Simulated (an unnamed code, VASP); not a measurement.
# BP in two plane-wave programs, part 2 of 2

One calculation is typed for both programs; each brings its own data sets and cutoff. How far apart do they land?

VASP 6.6.1 and the unnamed code.

So far. Step 3 (VASP: band structure, PBE): Within 0.02 Å the cell has space group P-6m2; at a tight tolerance a small distortion makes it P3m1.

## Step 4: Side by side

Known differences besides the PAW data sets themselves: the cutoff is 420 eV in the unnamed code and 340 eV in VASP; VASP leaves aspherical gradient terms in its spheres out (LASPH is not set), the unnamed code keeps them. Total energies have different zeros and are not compared.

Both answers:

```csv
quantity,unnamed code,VASP,difference
gap over the path points (eV),0.748,0.754,-0.006
```

Levels at points of the path, from each program's valence-band top (eV; 3 filled, then empty):

```csv
k (reciprocal lattice),unnamed code,VASP
0.000 0.000 0.000,-4.68 -1.62 -1.62 3.19 4.97 4.97,-4.68 -1.61 -1.61 3.19 4.97 4.97
0.136 0.000 0.000,-4.34 -2.94 -2.16 3.55 4.56 6.16,-4.34 -2.94 -2.15 3.55 4.57 6.17
0.318 0.000 0.000,-6.40 -3.33 -2.91 3.57 4.01 5.26,-6.40 -3.32 -2.90 3.57 4.01 5.27
0.500 0.000 0.000,-8.79 -3.80 -1.23 1.35 3.19 7.74,-8.79 -3.79 -1.23 1.36 3.19 7.74
0.470 0.061 0.000,-8.75 -4.06 -1.18 1.35 3.53 7.78,-8.75 -4.05 -1.18 1.36 3.53 7.78
0.409 0.182 0.000,-8.49 -5.51 -0.78 1.28 5.59 7.41,-8.49 -5.50 -0.78 1.28 5.59 7.42
0.348 0.303 0.000,-8.20 -6.76 -0.09 0.83 6.32 7.56,-8.20 -6.75 -0.09 0.83 6.33 7.57
0.333 0.333 0.000,-8.19 -6.82 0.00 0.75 6.28 7.65,-8.19 -6.82 0.00 0.76 6.28 7.66
0.303 0.303 0.000,-8.12 -6.63 -0.35 1.09 6.43 7.40,-8.12 -6.62 -0.35 1.09 6.44 7.41
0.182 0.182 0.000,-5.78 -4.35 -2.93 4.37 5.04 5.61,-5.78 -4.34 -2.93 4.37 5.04 5.62
```

Among the levels compared (up to four filled and three empty ones at each point), filled levels agree within 8 meV and empty ones within 12 meV.

## Step 5: unnamed code: single point, PBE

With cell and atoms fixed, the geometry can't cause a difference; cores, projectors, grids and the points listed under the comparison can. The cell compared in this pair holds 91.00 Å³, against 66.18 Å³ for the pair before.

File input.yaml:

```yaml
crystal:
  lattice:
    - [3.0907006461, 0.0, 0.0]
    - [-1.545350323, 2.676625275, 0.0]
    - [0.0, 0.0, 11.0]
  atoms:
    - { symbol: B, position: [0.3333333333, 0.6666666667, 0.4997688103] }
    - { symbol: P, position: [0.6666666667, 0.3333333333, 0.5002311897] }
hamiltonian:
  xc: pbe
  pseudopotentials: { kind: paw }
kpoints:
  mp_grid: { grid: [9, 9, 1] }
scf:
  occupations: { method: gaussian, width: 0.01 }
  n_extra_bands: 4
output:
  forces: true
  eigenvalues: true
  write_density: true
  write_potential: true
  elf: true
  volumetric_format: npy
```

On the command line:

```console
$ dft run input.yaml --threads 2 --pin off --max-ram 4608MiB --backend cpu --events-out ev --progress --plain --runs-dir out
```

Numbers of over 12 decimals in the logs are rounded to 6 here.

What it wrote:

```text
[...]
Crystal: 2 atoms, lattice volume = 90.999 Å³
Basis set: ecut = 420 eV, 1753 PW (Γ), exchange–correlation on 48×48×150 points (8 copies of the dense FFT grid, shifted against one another)
Bands: 8, of which v1, the nominal top of the filled ones, is band 4 counted from 1 (3 counted from 0)
Symmetry: 6 space group operations
[...]
k-points: 12 of 81 (time reversal used)
[...]
SCF converged after 6 iterations
Free energy (F): -911.513087 eV
[...]
Internal energy: -911.513087 eV  (E = F + TS)
E sigma→0 (E₀):  -911.513087 eV
Fermi energy:    -0.995268 eV
[...]
--- Forces (eV/Å), atoms counted from 1 ---
  atom   1  B      0.00000000     0.00000000     0.00826142
  atom   2  P      0.00000000     0.00000000    -0.00845698
  max |Σ_I F_I| component: 1.96e-4 eV/Å
--- Band table (eV; the first three rows and the last of 12) ---
[...]
```

Run time: 0.88 s. Hardware: 2 threads of Intel Xeon Platinum 8488C (Sapphire Rapids), shared host; peak memory 0.34 GiB; 1.2 s of CPU time.

## Step 6: VASP: single point, PBE

The same cell, functional, mesh and smearing now go to VASP, with its own data sets and cutoff.

File INCAR:

```
SYSTEM = BP
PREC = Accurate
ENCUT = 340
EDIFF = 1E-08
NELM = 100
ISMEAR = 0
SIGMA = 0.01
LREAL = .FALSE.
ALGO = Normal
GGA = PE
NBANDS = 10
LORBIT = 11
LWAVE = .TRUE.
LCHARG = .FALSE.
KPAR = 8
```

File POSCAR:

```
BP
1.0
    3.0907006461      0.0000000000      0.0000000000
   -1.5453503230      2.6766252750      0.0000000000
    0.0000000000      0.0000000000     11.0000000000
B P
1 1
Direct
    0.3333333333      0.6666666667      0.4997688103
    0.6666666667      0.3333333333      0.5002311897
```

File KPOINTS:

```
Automatic mesh
0
Gamma
9 9 1
0 0 0
```

The projector-augmented-wave data sets are B_GW and P_GW (PBE family, release 64).

On the command line:

```console
$ mpirun -np 8 vasp_std
```

What it wrote:

```text
[banner, memory and clock lines left out]
running    8 mpi-ranks, on    1 nodes
[...]
[... a notice as in an earlier step ...]

 LDA part: xc-table for (Slater+PW92), standard interpolation
 POSCAR, INCAR and KPOINTS ok, starting setup
[...]
entering main loop
       N       E                     dE             d eps       ncg     rms          rms(c)
DAV:   1     0.299118265878E+02    0.29912E+02   -0.25230E+03   240   0.421E+02
DAV:   2    -0.107900917868E+02   -0.40702E+02   -0.39051E+02   328   0.126E+02
DAV:   3    -0.132032720545E+02   -0.24132E+01   -0.24062E+01   340   0.345E+01
DAV:   4    -0.132755047967E+02   -0.72233E-01   -0.72197E-01   408   0.563E+00
[...]
DAV:  17    -0.119713076277E+02   -0.10686E-05   -0.42861E-08   272   0.104E-03    0.158E-04
DAV:  18    -0.119713076947E+02   -0.67068E-07   -0.61690E-09   304   0.428E-04    0.367E-05
DAV:  19    -0.119713076890E+02    0.57226E-08   -0.53300E-10   326   0.140E-04
   1 F= -.11971308E+02 E0= -.11971308E+02  d E =-.744716E-25
 writing wavefunctions
```

Hardware: 8 MPI ranks of Intel Xeon 6975P-C (Granite Rapids), shared host.

OUTCAR, selected parts (step 6):

```text
  Total        4.3634063      4.3634063     -0.1122687      0.0000000      0.0000000     -0.0000000
  in kB       76.8243738     76.8243738     -1.9766605      0.0000000      0.0000000     -0.0000000
  external PRESSURE =      50.5573624 kB  Pullay stress =       0.0000000 kB

 POSITION                                       TOTAL-FORCE (eV/Angst)
 -----------------------------------------------------------------------------------
     -0.00000      1.78442      5.49746         0.000000      0.000000      0.008392
      1.54535      0.89221      5.50254        -0.000000     -0.000000     -0.008392
 -----------------------------------------------------------------------------------
    total drift:                                0.000000     -0.000000      0.000007

  FREE ENERGIE OF THE ION-ELECTRON SYSTEM (eV)
  ---------------------------------------------------
  free  energy   TOTEN  =       -11.9713076890 eV

  energy  without entropy=      -11.9713076890  energy(sigma->0) =      -11.97130769

[... 1 part as in an earlier step ...]

[... 2 further parts left out ...]
[key lines of the parts left out:]
E-fermi :  -1.8504
```

## Step 7: Comparison

The two programs side by side:

```csv
quantity,unnamed code,VASP,difference
gap on the k mesh (eV),0.750,0.756,-0.006
```

## Step 8: Results

- difference in gap over the path points (band structure, PBE): -0.0065 eV
- difference in gap on the k mesh (single point, PBE): -0.0064 eV

**Reading.** The difference in gap over the path points is -0.0065 eV (band structure, PBE), within the 0.08 eV picked in this series as the mark of a large difference. How closely two codes agree says nothing of how well the functional describes the real material.

[Lines on the potential files, build, host, timing and source positions are cut from VASP's logs without a mark.]

[Logs are printed without paths, hosts, clocks, repeated set-up lines and the standing remarks that a program may print on its own settings, such as how far it seeks lower states.]

[Hosts, paths, dates, database ids (printed as entryN), source tags and the programs' standing remarks are cut or masked in the printed files.]
